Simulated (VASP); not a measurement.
Here is the system:

```
CELL_PARAMETERS angstrom
      1.71451    -2.96961     0.00000
      1.71451     2.96961     0.00000
      0.00000     0.00000     5.91094
ATOMIC_POSITIONS crystal
  Ti 0.00000 0.00000 0.00000
  S  0.33333 0.66667 0.23687
  S  0.66667 0.33333 0.76313
```

These are r2SCAN meta-GGA, VASP's PBE PAW potentials (set 64) (plane waves; VASP) values and carry that method's errors. Numerical set-up: 400 eV cut-off, 8×8×4 Γ-centred mesh, tetrahedra with Blöchl corrections, potentials Ti_sv S.

The cores are frozen, which limits the accuracy of field gradients.

Give the principal components of the electric field gradient (V/Å²) and the asymmetry η at each nucleus.

```csv
atom,Vxx,Vyy,Vzz,η
Ti1,7.7,7.7,-15.4,0.00
S2,6.3,6.3,-12.7,0.00
S3,6.3,6.3,-12.7,0.00
```

The compound is TiS2 in the 1T layered structure. It was relaxed first.
